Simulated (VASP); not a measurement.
# CsBa3C3 (Pm-3m) in VASP: relaxation of cell and atoms with PBE

Aim: the relaxation of cell and atoms of CsBa3C3 with PBE.

Everything below comes from runs of VASP 6.6.1. Logs are shortened: lines on timing, memory, paths and dates and some standing lists are left out, and cuts for length are marked.

**1. The cell of the first run**

The structure is cubic, space group Pm-3m (No. 221). Conventional cell: a = 5.921 Å, b = 5.921 Å, c = 5.921 Å, α = 90.00°, β = 90.00°, γ = 90.00°. Cs (site symmetry m-3m) is surrounded by 6 Ba at 2.96 Å. Ba (site symmetry 4/mmm) is surrounded by 2 Cs at 2.96 Å and 4 C at 2.96 Å. Around C (site symmetry 4/mmm) lie 4 Ba at 2.96 Å.

The cell was built by a generator and needn't be a form met in nature.

**2. Relaxation of cell and atoms, PBE (species swapped into the Ca3PCl3 type (Pm-3m, No. 221))**

INCAR reads:

```
ALGO = Fast
EDIFF = 1E-6
EDIFFG = -0.04
ENCUT = 600
GGA = PE
IBRION = 2
ISIF = 3
ISMEAR = 0
LASPH = True
LCHARG = False
LREAL = False
LWAVE = False
NELM = 100
NSW = 90
PREC = Accurate
SIGMA = 0.1
```

KPOINTS reads:

```
k-points
0
Gamma
  4 4 4
```

POSCAR reads:

```
CsBa3C3
1.0
    5.9208238900      0.0000000000      0.0000000000
    0.0000000000      5.9208238900      0.0000000000
    0.0000000000      0.0000000000      5.9208238900
Cs Ba C
1 3 3
Direct
    0.0000000000      0.0000000000      0.0000000000
    0.5000000000      0.0000000000      0.0000000000
    0.0000000000      0.5000000000      0.0000000000
    0.0000000000      0.0000000000      0.5000000000
    0.0000000000      0.5000000000      0.5000000000
    0.5000000000      0.0000000000      0.5000000000
    0.5000000000      0.5000000000      0.0000000000
```

Potentials or basis: VASP PAW PBE potentials, release 64 (Cs_sv, Ba_sv, C).

The run is started by

```bash
$ cat potpaw_PBE.64/Cs_sv/POTCAR potpaw_PBE.64/Ba_sv/POTCAR potpaw_PBE.64/C/POTCAR > POTCAR
$ mpirun -np 1 vasp_std > vasp.out
```

OUTCAR:

```text
EDIFF = 1E-6
   EDIFFG = -0.04
   ENCUT = 600
   GGA = PE
   IBRION = 2
   ISIF = 3
   ISMEAR = 0
   LASPH = True
   LREAL = False
   NELM = 100
   NSW = 90
   PREC = Accurate

 ion  position               nearest neighbor table
   1  0.000  0.000  0.000-   2 2.96   3 2.96   4 2.96   4 2.96   3 2.96   2 2.96
   2  0.500  0.000  0.000-   1 2.96   6 2.96   7 2.96   6 2.96   7 2.96   1 2.96   3 4.19   3 4.19
                             4 4.19   4 4.19   3 4.19   4 4.19   4 4.19   3 4.19
   3  0.000  0.500  0.000-   1 2.96   5 2.96   7 2.96   5 2.96   1 2.96   7 2.96   2 4.19   4 4.19
                             2 4.19   4 4.19   4 4.19   2 4.19   4 4.19   2 4.19
   4  0.000  0.000  0.500-   1 2.96   5 2.96   6 2.96   1 2.96   5 2.96   6 2.96   2 4.19   3 4.19
                             3 4.19   3 4.19   3 4.19   2 4.19   2 4.19   2 4.19
   5  0.000  0.500  0.500-   3 2.96   4 2.96   3 2.96   4 2.96
   6  0.500  0.000  0.500-   2 2.96   4 2.96   2 2.96   4 2.96
   7  0.500  0.500  0.000-   2 2.96   3 2.96   2 2.96   3 2.96

  LATTYP: Found a simple cubic cell.
 ALAT       =     5.9208238900

  Lattice vectors:

 A1 = (   5.9208238900,   0.0000000000,   0.0000000000)
 A2 = (   0.0000000000,   5.9208238900,   0.0000000000)
 A3 = (   0.0000000000,   0.0000000000,   5.9208238900)

Analysis of symmetry for initial positions (statically):
=====================================================================
 Subroutine PRICEL returns:
 Original cell was already a primitive cell.

 Routine SETGRP: Setting up the symmetry group for a
 simple cubic supercell.

 Subroutine GETGRP returns: Found 48 space group operations
 (whereof 48 operations were pure point group operations)
 out of a pool of 48 trial point group operations.

The static configuration has the point symmetry O_h .

Analysis of symmetry for dynamics (positions and initial velocities):
=====================================================================
 Subroutine PRICEL returns:
 Original cell was already a primitive cell.

 Routine SETGRP: Setting up the symmetry group for a
 simple cubic supercell.

 Subroutine GETGRP returns: Found 48 space group operations
 (whereof 48 operations were pure point group operations)
 out of a pool of 48 trial point group operations.

The dynamic configuration has the point symmetry O_h .

 Subroutine INISYM returns: Found 48 space group operations
 (whereof 48 operations are pure point group operations),
 and found     1 'primitive' translations

----------------------------------------------------------------------------------------

                                     Primitive cell

  volume of cell :     207.5613

  direct lattice vectors                    reciprocal lattice vectors
     5.920823890  0.000000000  0.000000000     0.168895414  0.000000000  0.000000000
     0.000000000  5.920823890  0.000000000     0.000000000  0.168895414  0.000000000
     0.000000000  0.000000000  5.920823890     0.000000000  0.000000000  0.168895414

  length of vectors
     5.920823890  5.920823890  5.920823890     0.168895414  0.168895414  0.168895414

  position of ions in fractional coordinates (direct lattice)
     0.000000000  0.000000000  0.000000000
     0.500000000  0.000000000  0.000000000
     0.000000000  0.500000000  0.000000000
     0.000000000  0.000000000  0.500000000
     0.000000000  0.500000000  0.500000000
     0.500000000  0.000000000  0.500000000
     0.500000000  0.500000000  0.000000000

  ion indices of the primitive-cell ions
   primitive index   ion index
                 1           1
                 2           2
                 3           3
                 4           4
                 5           5
                 6           6
                 7           7

----------------------------------------------------------------------------------------

 KPOINTS: k-points

Automatic generation of k-mesh.
 Grid dimensions read from file:
 generate k-points for:    4    4    4

 Generating k-lattice:

  Cartesian coordinates                     Fractional coordinates (reciprocal lattice)
     0.042223853  0.000000000  0.000000000     0.250000000  0.000000000  0.000000000
     0.000000000  0.042223853  0.000000000     0.000000000  0.250000000  0.000000000
     0.000000000  0.000000000  0.042223853     0.000000000  0.000000000  0.250000000

  Length of vectors
     0.042223853  0.042223853  0.042223853

  Shift w.r.t. Gamma in fractional coordinates (k-lattice)
     0.000000000  0.000000000  0.000000000

 Subroutine IBZKPT returns following result:
 ===========================================

 Found     10 irreducible k-points:

 Following reciprocal coordinates:
            Coordinates               Weight
  0.000000  0.000000  0.000000      1.000000
  0.250000  0.000000  0.000000      6.000000
  0.500000  0.000000  0.000000      3.000000
  0.250000  0.250000  0.000000     12.000000
  0.500000  0.250000  0.000000     12.000000
  0.500000  0.500000  0.000000      3.000000
  0.250000  0.250000  0.250000      8.000000
  0.500000  0.250000  0.250000     12.000000
  0.500000  0.500000  0.250000      6.000000
  0.500000  0.500000  0.500000      1.000000
   k-points           NKPTS =     10   k-points in BZ     NKDIM =     10   number of bands    NBANDS=     30
   number of dos      NEDOS =    301   number of ions     NIONS =      7
   total plane-waves  NPLWV = 110592
   dimension x,y,z NGX =    48 NGY =   48 NGZ =   48
   dimension x,y,z NGXF=    96 NGYF=   96 NGZF=   96
   ions per type =               1   3   3
   NGX,Y,Z   is equivalent  to a cutoff of  13.48, 13.48, 13.48 a.u.
   NGXF,Y,Z  is equivalent  to a cutoff of  26.96, 26.96, 26.96 a.u.
 SYSTEM =  unknown system
   PREC   = accura    normal or accurate (medium, high low for compatibility)
   ISTART =      0    job   : 0-new  1-cont  2-samecut
   ICHARG =      2    charge: 1-file 2-atom 10-const
   ISPIN  =      1    spin polarized calculation?
   LNONCOLLINEAR =      F non collinear calculations
   LSORBIT =      F    spin-orbit coupling
   LASPH  =      T    aspherical Exc in radial PAW
   ENCUT  =  600.0 eV  44.10 Ry    6.64 a.u.  11.83 11.83 11.83*2*pi/ulx,y,z
   NELM   =    100;   NELMIN=  2; NELMDL= -5     # of ELM steps
   EDIFF  = 0.1E-05   stopping-criterion for ELM
   LREAL  =      F    real-space projection
   EDIFFG = -.4E-01   stopping-criterion for IOM
   NSW    =     90    number of steps for IOM
   IBRION =      2    ionic relax: 0-MD 1-quasi-New 2-CG
   NFREE  =      1    steps in history (QN), initial steepest desc. (CG)
   ISIF   =      3    stress and relaxation
   ISYM   =      2    0-nonsym 1-usesym 2-fastsym
   POTIM  = 0.5000    time-step for ionic-motion
   TEBEG  =    0.0;   TEEND  =   0.0 temperature during run
   PSTRESS=    0.0 pullay stress
   NELECT =      51.0000    total number of electrons
   NUPDOWN=      -1.0000    fix difference up-down
   EMIN   =  10.00;   EMAX   =-10.00  energy-range for DOS
   EFERMI =   0.00;   METHOD = LEGACY
   ISMEAR =     0;   SIGMA  =   0.10  broadening in eV -4-tet -1-fermi 0-gaus
   EFERMI_NEDOS =   21; number of points for ismear=-14 and -15
   IALGO  =     68    algorithm
   IMIX   =      4    mixing-type and parameters
     AMIX     =   0.40;   BMIX     =  1.00
     AMIX_MAG =   1.60;   BMIX_MAG =  1.00
  volume/ion in A,a.u.               =      29.65       200.10
  Fermi-wavevector in a.u.,A,eV,Ry     =   1.025375  1.937678 14.305084  1.051394
  Thomas-Fermi vector in A             =   2.159212
   LORBIT       =      0    0 simple, 1 ext, 2 COOP (PROOUT), +10 PAW based schemes
   GGA     = PE    functional components
   LHFCALC =     F    Hartree Fock is set to
   AEXX    =    0.0000 exact exchange contribution
   IVDW    =     0    specifies the selected vdW correction
   LEPSILON=     F    determine dielectric tensor
   LRPA    =     F    only Hartree local field effects (RPA)
 conjugate gradient relaxation of ions
 non-spin polarized calculation
 RMM-DIIS sequential band-by-band and
 Gauss-broadening in eV      SIGMA  =   0.10
  energy-cutoff  :      600.00
  volume of cell :      207.56
 maximum number of plane-waves:      6968
 NGX is ok and might be reduce to    48
   NGX = 23   NGY = 23   NGZ = 23

--------------------------------------- Ionic step        1  -------------------------------------------

 number of electron      51.0000003 magnetization

 Free energy of the ion-electron system (eV)
  ---------------------------------------------------
  ext. energy  EPLUGINS =         0.00000000
  ---------------------------------------------------
  free energy    TOTEN  =       -16.86870649 eV

  energy without entropy =      -16.83747567  energy(sigma->0) =      -16.85309108

------------------------ aborting loop because EDIFF is reached ----------------------------------------

  FORCE on cell =-STRESS in cart. coord.  units (eV):
  Direction    XX          YY          ZZ          XY          YZ          ZX
  --------------------------------------------------------------------------------------
  -------------------------------------------------------------------------------------
  Total        8.2252863      8.2252863      8.2252863     -0.0000000      0.0000000      0.0000000
  in kB       63.4914399     63.4914399     63.4914399     -0.0000000      0.0000000      0.0000000
  external PRESSURE =      63.4914399 kB  Pullay stress =       0.0000000 kB

 VOLUME and BASIS-vectors are now :
 -----------------------------------------------------------------------------
  energy-cutoff  :      600.00
  volume of cell :      207.56
      direct lattice vectors                 reciprocal lattice vectors
     5.920823890  0.000000000  0.000000000     0.168895414  0.000000000  0.000000000
     0.000000000  5.920823890  0.000000000     0.000000000  0.168895414  0.000000000
     0.000000000  0.000000000  5.920823890     0.000000000  0.000000000  0.168895414
[... 42 lines left out ...]
 POSITION                                       TOTAL-FORCE (eV/Angst)
 -----------------------------------------------------------------------------------
      0.00000      0.00000      0.00000         0.000000      0.000000      0.000000
      3.12823      0.00000      0.00000         0.000000      0.000000      0.000000
     -0.00000      3.12823      0.00000        -0.000000      0.000000      0.000000
     -0.00000      0.00000      3.12823         0.000000      0.000000      0.000000
     -0.00000      3.12823      3.12823         0.000000      0.000000      0.000000
      3.12823      0.00000      3.12823         0.000000      0.000000      0.000000
      3.12823      3.12823      0.00000         0.000000      0.000000      0.000000
 -----------------------------------------------------------------------------------
    total drift:                                0.000000      0.000000      0.000000

  FREE ENERGIE OF THE ION-ELECTRON SYSTEM (eV)
  ---------------------------------------------------
  free  energy   TOTEN  =       -17.4687780614 eV

  energy  without entropy=      -17.4339436727  energy(sigma->0) =      -17.45136087

--------------------------------------- Ionic step        3  -------------------------------------------

 number of electron      51.0000004 magnetization

 Free energy of the ion-electron system (eV)
  ---------------------------------------------------
  ext. energy  EPLUGINS =         0.00000000
  ---------------------------------------------------
  free energy    TOTEN  =       -17.46993974 eV

  energy without entropy =      -17.43525398  energy(sigma->0) =      -17.45259686

 E-fermi :   1.1898     XC(G=0):  -8.0496

 val. band max:        1.1879490708   @ k =   0.2500   0.2500   0.0000
 cond. band min:       1.2188398469   @ k =   0.0000   0.0000   0.0000
 fundamental gap:      0.0308907761
 Fermi energy:         1.1898099044

 k-point     1 :       0.0000    0.0000    0.0000
  band No.  band energies     occupation
      1     -26.5724      2.00000
      2     -26.4206      2.00000
      3     -26.4206      2.00000
      4     -23.0570      2.00000
      5     -13.3274      2.00000
      6     -13.3274      2.00000
[... 341 lines left out ...]
 POSITION                                       TOTAL-FORCE (eV/Angst)
 -----------------------------------------------------------------------------------
      0.00000      0.00000      0.00000         0.000000      0.000000      0.000000
      3.11949      0.00000      0.00000         0.000000      0.000000      0.000000
     -0.00000      3.11949      0.00000         0.000000      0.000000      0.000000
     -0.00000      0.00000      3.11949         0.000000      0.000000      0.000000
     -0.00000      3.11949      3.11949        -0.000000      0.000000      0.000000
      3.11949      0.00000      3.11949         0.000000      0.000000      0.000000
      3.11949      3.11949      0.00000         0.000000      0.000000      0.000000
 -----------------------------------------------------------------------------------
    total drift:                                0.000000      0.000000      0.000000

  FREE ENERGIE OF THE ION-ELECTRON SYSTEM (eV)
  ---------------------------------------------------
  free  energy   TOTEN  =       -17.4699397403 eV

  energy  without entropy=      -17.4352539802  energy(sigma->0) =      -17.45259686

 reached required accuracy - stopping structural energy minimisation
```

Run time: 7.1 min. Hardware: 1 thread of Intel Xeon Platinum 8488C (Sapphire Rapids), shared host; peak memory 0.38 GiB.

What came out:

```
Free energy                            : -17.4699 eV
Relaxed volume                         : 34.69 Å³/atom
Relaxed cell                           : a = 6.239 Å, b = 6.239 Å, c = 6.239 Å, α = 90.00°, β = 90.00°, γ = 90.00°
Space group after relaxing (to 0.05 Å) : Pm-3m (No. 221)
Energy gained by relaxing              : 85.9 meV/atom
Ionic steps                            : 3
Pressure after relaxing                : 0.0 GPa
Band gap on the k mesh                 : none (metal or under the smearing width)
```

Step by step:
```tsv
step	energy change (eV)	largest force (eV/Å)	pressure (GPa)	volume (Å³)
1	0.0000	0.0000	6.35	207.56
2	-0.6001	0.0000	-0.21	244.90
3	-0.6012	0.0000	0.02	242.85
```

Final structure:
```cif
data_structure
_symmetry_space_group_name_H-M 'P 1'
_symmetry_Int_Tables_number 1
_cell_length_a 6.2390
_cell_length_b 6.2390
_cell_length_c 6.2390
_cell_angle_alpha 90.000
_cell_angle_beta 90.000
_cell_angle_gamma 90.000
_cell_volume 242.85
loop_
_atom_site_label
_atom_site_type_symbol
_atom_site_fract_x
_atom_site_fract_y
_atom_site_fract_z
_atom_site_occupancy
Cs1 Cs 0.00000 0.00000 0.00000 1
Ba1 Ba 0.50000 0.00000 0.00000 1
Ba2 Ba 0.00000 0.50000 0.00000 1
Ba3 Ba 0.00000 0.00000 0.50000 1
C1 C 0.00000 0.50000 0.50000 1
C2 C 0.50000 0.00000 0.50000 1
C3 C 0.50000 0.50000 0.00000 1
```

Caveat: the volume moved by over 15 % at a fixed basis, so the end points are rough. The run has no spin-orbit coupling, so splittings on Ba, Cs are missing.
